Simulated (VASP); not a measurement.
# Si (Fd-3m) in VASP: a series of runs

Si is run at these levels: PBE+D3(BJ); tasks: relaxation of cell and atoms, single point.

All numbers are computed with VASP 6.6.1; they aren't measurements. Logs are shortened: lines on timing, memory, paths and dates and some standing lists are left out, and cuts for length are marked.

## 1. The cell of the first run

Symmetry: Fd-3m, No. 227, cubic system. The conventional cell has a = 5.421 Å, b = 5.421 Å, c = 5.421 Å, α = 90.00°, β = 90.00°, γ = 90.00°. Si (site symmetry -43m) has 4 Si at 2.35 Å within 3.1 Å.

## 2. Relaxation of cell and atoms, PBE+D3(BJ)

Contents of INCAR:

```
ALGO     = Normal         # electronic algorithm
EDIFF    = 1E-7           # SCF threshold, eV
EDIFFG   = -0.002         # ionic threshold
ENCUT    = 500            # plane-wave cutoff, eV
GGA      = PE             # functional
GGA_COMPAT= F            
IBRION   = 2              # ionic algorithm
ISIF     = 3              # what is computed and relaxed
ISMEAR   = 0              # smearing method
IVDW     = 12             # dispersion correction
LASPH    = T              # aspherical terms in the spheres
LCHARG   = F              # write CHGCAR
LREAL    = F              # projectors in reciprocal space
LWAVE    = F              # write WAVECAR
NELM     = 120            # most SCF steps
NELMIN   = 4            
NSW      = 100            # ionic steps
PREC     = Accurate       # precision mode
SIGMA    = 0.02           # smearing width, eV
```

Contents of KPOINTS:

```
k-points
0
Gamma
  12 12 12
```

Contents of POSCAR:

```
Si
1.0
    0.0000000000      2.7105460863      2.7105460863
    2.7105460863      0.0000000000      2.7105460863
    2.7105460863      2.7105460863      0.0000000000
Si
2
Direct
    0.0000000000      0.0000000000      0.0000000000
    0.2500000000      0.2500000000      0.2500000000
```

Potentials or basis: VASP PAW PBE potentials, release 64 (Si).

Command:

```sh
> cat potpaw_PBE.64/Si/POTCAR > POTCAR
> mpirun -np 1 vasp_std > vasp.out
```

OUTCAR:

```text
EDIFF = 1E-7
   EDIFFG = -0.002
   ENCUT = 500
   GGA = PE
   IBRION = 2
   ISIF = 3
   ISMEAR = 0
   IVDW = 12
   LASPH = T
   LREAL = F
   NELM = 120
   NELMIN = 4
   NSW = 100
   PREC = Accurate
 IVDW          = 12

 ion  position               nearest neighbor table
   1  0.000  0.000  0.000-   2 2.35   2 2.35   2 2.35   2 2.35
   2  0.250  0.250  0.250-   1 2.35   1 2.35   1 2.35   1 2.35

  LATTYP: Found a face centered cubic cell.
 ALAT       =     5.4210921726

  Lattice vectors:

 A1 = (   0.0000000000,   2.7105460863,   2.7105460863)
 A2 = (   2.7105460863,   0.0000000000,   2.7105460863)
 A3 = (   2.7105460863,   2.7105460863,   0.0000000000)

Analysis of symmetry for initial positions (statically):
=====================================================================
 Subroutine PRICEL returns:
 Original cell was already a primitive cell.

 Routine SETGRP: Setting up the symmetry group for a
 face centered cubic supercell.

 Subroutine GETGRP returns: Found 48 space group operations
 (whereof 24 operations were pure point group operations)
 out of a pool of 48 trial point group operations.

The static configuration has the point symmetry T_d .
 The point group associated with its full space group is O_h .

Analysis of symmetry for dynamics (positions and initial velocities):
=====================================================================
 Subroutine PRICEL returns:
 Original cell was already a primitive cell.

 Routine SETGRP: Setting up the symmetry group for a
 face centered cubic supercell.

 Subroutine GETGRP returns: Found 48 space group operations
 (whereof 24 operations were pure point group operations)
 out of a pool of 48 trial point group operations.

The dynamic configuration has the point symmetry T_d .
 The point group associated with its full space group is O_h .

 Subroutine INISYM returns: Found 48 space group operations
 (whereof 24 operations are pure point group operations),
 and found     1 'primitive' translations

----------------------------------------------------------------------------------------

                                     Primitive cell

  volume of cell :      39.8291

  direct lattice vectors                    reciprocal lattice vectors
     0.000000000  2.710546086  2.710546086    -0.184464674  0.184464674  0.184464674
     2.710546086  0.000000000  2.710546086     0.184464674 -0.184464674  0.184464674
     2.710546086  2.710546086  0.000000000     0.184464674  0.184464674 -0.184464674

  length of vectors
     3.833291037  3.833291037  3.833291037     0.319502187  0.319502187  0.319502187

  position of ions in fractional coordinates (direct lattice)
     0.000000000  0.000000000  0.000000000
     0.250000000  0.250000000  0.250000000

  ion indices of the primitive-cell ions
   primitive index   ion index
                 1           1
                 2           2

----------------------------------------------------------------------------------------

 KPOINTS: k-points

Automatic generation of k-mesh.
 Grid dimensions read from file:
 generate k-points for:   12   12   12

 Generating k-lattice:

  Cartesian coordinates                     Fractional coordinates (reciprocal lattice)
    -0.015372056  0.015372056  0.015372056     0.083333333  0.000000000  0.000000000
     0.015372056 -0.015372056  0.015372056     0.000000000  0.083333333  0.000000000
     0.015372056  0.015372056 -0.015372056     0.000000000  0.000000000  0.083333333

  Length of vectors
     0.026625182  0.026625182  0.026625182

  Shift w.r.t. Gamma in fractional coordinates (k-lattice)
     0.000000000  0.000000000  0.000000000

 Subroutine IBZKPT returns following result:
 ===========================================

 Found     72 irreducible k-points:

 Following reciprocal coordinates:
            Coordinates               Weight
  0.000000  0.000000  0.000000      1.000000
  0.083333  0.000000  0.000000      8.000000
  0.166667  0.000000  0.000000      8.000000
  0.250000  0.000000  0.000000      8.000000
  0.333333  0.000000  0.000000      8.000000
  0.416667  0.000000  0.000000      8.000000
[... 16 lines left out ...]
  0.500000  0.166667  0.000000     24.000000
 -0.416667  0.166667  0.000000     24.000000
 [... further k-points ...]
   k-points           NKPTS =     72   k-points in BZ     NKDIM =     72   number of bands    NBANDS=      8
   number of dos      NEDOS =    301   number of ions     NIONS =      2
   total plane-waves  NPLWV =  21952
   dimension x,y,z NGX =    28 NGY =   28 NGZ =   28
   dimension x,y,z NGXF=    56 NGYF=   56 NGZF=   56
   ions per type =               2
   NGX,Y,Z   is equivalent  to a cutoff of  12.14, 12.14, 12.14 a.u.
   NGXF,Y,Z  is equivalent  to a cutoff of  24.29, 24.29, 24.29 a.u.
 SYSTEM =  unknown system
   PREC   = accura    normal or accurate (medium, high low for compatibility)
   ISTART =      0    job   : 0-new  1-cont  2-samecut
   ICHARG =      2    charge: 1-file 2-atom 10-const
   ISPIN  =      1    spin polarized calculation?
   LNONCOLLINEAR =      F non collinear calculations
   LSORBIT =      F    spin-orbit coupling
   LASPH  =      T    aspherical Exc in radial PAW
   ENCUT  =  500.0 eV  36.75 Ry    6.06 a.u.   6.99  6.99  6.99*2*pi/ulx,y,z
   NELM   =    120;   NELMIN=  4; NELMDL= -5     # of ELM steps
   EDIFF  = 0.1E-06   stopping-criterion for ELM
   LREAL  =      F    real-space projection
   EDIFFG = -.2E-02   stopping-criterion for IOM
   NSW    =    100    number of steps for IOM
   IBRION =      2    ionic relax: 0-MD 1-quasi-New 2-CG
   NFREE  =      1    steps in history (QN), initial steepest desc. (CG)
   ISIF   =      3    stress and relaxation
   ISYM   =      2    0-nonsym 1-usesym 2-fastsym
   POTIM  = 0.5000    time-step for ionic-motion
   TEBEG  =    0.0;   TEEND  =   0.0 temperature during run
   PSTRESS=    0.0 pullay stress
   NELECT =       8.0000    total number of electrons
   NUPDOWN=      -1.0000    fix difference up-down
   EMIN   =  10.00;   EMAX   =-10.00  energy-range for DOS
   EFERMI =   0.00;   METHOD = LEGACY
   ISMEAR =     0;   SIGMA  =   0.02  broadening in eV -4-tet -1-fermi 0-gaus
   EFERMI_NEDOS =   21; number of points for ismear=-14 and -15
   IALGO  =     38    algorithm
   IMIX   =      4    mixing-type and parameters
     AMIX     =   0.40;   BMIX     =  1.00
     AMIX_MAG =   1.60;   BMIX_MAG =  1.00
  volume/ion in A,a.u.               =      19.91       134.39
  Fermi-wavevector in a.u.,A,eV,Ry     =   0.958749  1.811772 12.506457  0.919199
  Thomas-Fermi vector in A             =   2.087883
   LORBIT       =      0    0 simple, 1 ext, 2 COOP (PROOUT), +10 PAW based schemes
   GGA     = PE    functional components
   LHFCALC =     F    Hartree Fock is set to
   AEXX    =    0.0000 exact exchange contribution
   IVDW    =    12    specifies the selected vdW correction
   LEPSILON=     F    determine dielectric tensor
   LRPA    =     F    only Hartree local field effects (RPA)
 conjugate gradient relaxation of ions
 non-spin polarized calculation
 Gauss-broadening in eV      SIGMA  =   0.02
  energy-cutoff  :      500.00
  volume of cell :       39.83
 maximum number of plane-waves:      1036
   NGX = 13   NGY = 13   NGZ = 13

--------------------------------------- Ionic step        1  -------------------------------------------

 number of electron       8.0000001 magnetization

 Free energy of the ion-electron system (eV)
  ---------------------------------------------------
  ext. energy  EPLUGINS =         0.00000000
  ---------------------------------------------------
  free energy    TOTEN  =       -10.84177972 eV

  energy without entropy =      -10.84177972  energy(sigma->0) =      -10.84177972

------------------------ aborting loop because EDIFF is reached ----------------------------------------

 Edisp (eV)   -0.63163

 E8    (eV) :    -0.2619

  FORCE on cell =-STRESS in cart. coord.  units (eV):
  Direction    XX          YY          ZZ          XY          YZ          ZX
  --------------------------------------------------------------------------------------
  -------------------------------------------------------------------------------------
  Total      -0.01583    -0.01583    -0.01583     0.00000    -0.00000     0.00000
  in kB      -0.63659    -0.63659    -0.63659     0.00000    -0.00000     0.00000
  external pressure =       -0.64 kB  Pullay stress =        0.00 kB

 VOLUME and BASIS-vectors are now :
 -----------------------------------------------------------------------------
  energy-cutoff  :      500.00
  volume of cell :       39.83
      direct lattice vectors                 reciprocal lattice vectors
     0.000000000  2.710546086  2.710546086    -0.184464674  0.184464674  0.184464674
     2.710546086  0.000000000  2.710546086     0.184464674 -0.184464674  0.184464674
     2.710546086  2.710546086  0.000000000     0.184464674  0.184464674 -0.184464674
[... 41 lines left out ...]
 POSITION                                       TOTAL-FORCE (eV/Angst)
 -----------------------------------------------------------------------------------
      5.41902      5.41902      5.41902        -0.000000      0.000000      0.000000
      1.35476      1.35476      1.35476         0.000000     -0.000000     -0.000000
 -----------------------------------------------------------------------------------
    total drift:                                0.000000      0.000000     -0.000000

  FREE ENERGIE OF THE ION-ELECTRON SYSTEM (eV)
  ---------------------------------------------------
  free  energy   TOTEN  =       -11.4734183783 eV

  energy  without entropy=      -11.4734183783  energy(sigma->0) =      -11.47341838

--------------------------------------- Ionic step        3  -------------------------------------------

 number of electron       8.0000001 magnetization

 Free energy of the ion-electron system (eV)
  ---------------------------------------------------
  ext. energy  EPLUGINS =         0.00000000
  ---------------------------------------------------
  free energy    TOTEN  =       -10.84131385 eV

  energy without entropy =      -10.84131385  energy(sigma->0) =      -10.84131385

 E-fermi :   6.0310     XC(G=0):  -9.4329

 val. band max:        5.8872426874   @ k =   0.0000   0.0000   0.0000
 cond. band min:       6.4492463662   @ k =   0.4167   0.4167   0.0000
 fundamental gap:      0.5620036787
 Fermi energy:         6.0310141068

 k-point     1 :       0.0000    0.0000    0.0000
  band No.  band energies     occupation
      1      -6.1119      2.00000
      2       5.8872      2.00000
      3       5.8872      2.00000
      4       5.8872      2.00000
      5       8.4555      0.00000
      6       8.4555      0.00000
      7       8.4555      0.00000
      8       9.3313      0.00000

 k-point     2 :       0.0833    0.0000    0.0000
  band No.  band energies     occupation
      1      -6.0204      2.00000
      2       5.0297      2.00000
      3       5.7429      2.00000
      4       5.7429      2.00000
      5       8.5102      0.00000
      6       8.6681      0.00000
      7       8.6681      0.00000
      8       9.9819      0.00000
[... 221 lines left out ...]
 k-point    23 :       0.5000    0.1667    0.0000
  band No.  band energies     occupation
      1      -3.6059      2.00000
      2      -0.7374      2.00000
      3       3.1011      2.00000
      4       4.1037      2.00000
      5       7.9312      0.00000
      6      10.0208      0.00000
      7      10.5146      0.00000
      8      12.3266      0.00000

 k-point    24 :      -0.4167    0.1667    0.0000
  band No.  band energies     occupation
      1      -3.4903      2.00000
      2      -0.8986      2.00000
      3       2.8856      2.00000
      4       4.2889      2.00000
      5       8.0790      0.00000
      6       9.9710      0.00000
      7      10.2872      0.00000
      8      13.8903      0.00000

 [... further k-points ...]

------------------------ aborting loop because EDIFF is reached ----------------------------------------

 Edisp (eV)   -0.63211

 E8    (eV) :    -0.2621

  FORCE on cell =-STRESS in cart. coord.  units (eV):
  Direction    XX          YY          ZZ          XY          YZ          ZX
  --------------------------------------------------------------------------------------
  -------------------------------------------------------------------------------------
  Total       0.00141     0.00141     0.00141    -0.00000     0.00000     0.00000
  in kB       0.05694     0.05694     0.05694    -0.00000     0.00000     0.00000
  external pressure =        0.06 kB  Pullay stress =        0.00 kB

 VOLUME and BASIS-vectors are now :
 -----------------------------------------------------------------------------
  energy-cutoff  :      500.00
  volume of cell :       39.80
      direct lattice vectors                 reciprocal lattice vectors
     0.000000000  2.709866854  2.709866854    -0.184510910  0.184510910  0.184510910
     2.709866854  0.000000000  2.709866854     0.184510910 -0.184510910  0.184510910
     2.709866854  2.709866854 -0.000000000     0.184510910  0.184510910 -0.184510910

 POSITION                                       TOTAL-FORCE (eV/Angst)
 -----------------------------------------------------------------------------------
      0.00000      0.00000      0.00000        -0.000000     -0.000000     -0.000000
      1.35493      1.35493      1.35493         0.000000      0.000000      0.000000
 -----------------------------------------------------------------------------------
    total drift:                                0.000000      0.000000     -0.000000

  FREE ENERGIE OF THE ION-ELECTRON SYSTEM (eV)
  ---------------------------------------------------
  free  energy   TOTEN  =       -11.4734205386 eV

  energy  without entropy=      -11.4734205386  energy(sigma->0) =      -11.47342054

 reached required accuracy - stopping structural energy minimisation
```

Wall time 32 s (1 thread of Intel Xeon 8481C, shared host); peak memory 0.17 GiB.

Results:

| Quantity | Value |
| --- | --- |
| Free energy | -11.4734 eV |
| Relaxed volume | 19.90 Å³/atom |
| Relaxed cell | a = 3.832 Å, b = 3.832 Å, c = 3.832 Å, α = 60.00°, β = 60.00°, γ = 60.00° |
| Space group after relaxing (to 0.1 Å) | Fd-3m (No. 227) |
| Energy gained by relaxing | 0.0 meV/atom |
| Ionic steps | 3 |
| Pressure after relaxing | 0.0 GPa |
| Band gap on the k mesh | 0.56 eV (least direct gap 2.57 eV) |
| Dispersion energy per atom | -0.316 eV |

Final structure:
```
Si
1.0
     0.00000    2.70987    2.70987
     2.70987    0.00000    2.70987
     2.70987    2.70987    0.00000
Si
2
Cartesian
  0.0000 0.0000 0.0000
  1.3549 1.3549 1.3549
```

A k mesh can miss the band edges.

## 3. Single point, PBE+D3(BJ)

This run uses another cell than the first one, of 20.12 Å³/atom.

Contents of INCAR:

```
PREC = Accurate
ENCUT = 500
EDIFF = 1E-6
ISMEAR = 0
SIGMA = 0.1
LREAL = False
LASPH = True
NELM = 120
ALGO = Normal
ISIF = 2
LWAVE = False
LCHARG = True
GGA = PE
IVDW = 12
LELF = True
LVHAR = True
NBANDS = 11
GGA_COMPAT = False
```

Contents of KPOINTS:

```
Automatic mesh
0
Gamma
  6 6 6
```

Contents of POSCAR:

```
Si
1.0
    0.0000000000      2.7200000000      2.7200000000
    2.7200000000      0.0000000000      2.7200000000
    2.7200000000      2.7200000000      0.0000000000
Si
2
Direct
    0.0000000000      0.0000000000      0.0000000000
    0.2500000000      0.2500000000      0.2500000000
```

Potentials or basis: VASP PAW PBE potentials, release 64 (Si).

Command:

```sh
> cat potpaw_PBE.64/Si/POTCAR > POTCAR
> mpirun -np 1 vasp_std > vasp.out
```

Wall time 4.3 s (1 thread of Intel Xeon 8481C, shared host); peak memory 0.15 GiB.

It converged, with:

- Free energy: -11.4483 eV
- Pressure: -0.9 GPa
- Band gap on the k mesh: 0.72 eV (least direct gap 2.56 eV)
- Dispersion energy per atom: -0.313 eV

Levels at points of the mesh, in eV from the valence-band top:
```tsv
k point	band 1	band 2	band 3	band 4	band 5	band 6	band 7	band 8	band 9
(0.00, 0.00, 0.00)	-11.92	0.00	0.00	0.00	2.56	2.56	2.56	3.32	7.71
(0.50, 0.00, 0.00)	-9.60	-6.94	-1.19	-1.19	1.52	3.34	3.34	7.72	10.53
(0.50, 0.50, 0.00)	-7.80	-7.80	-2.84	-2.84	0.72	0.72	10.07	10.07	10.96
```
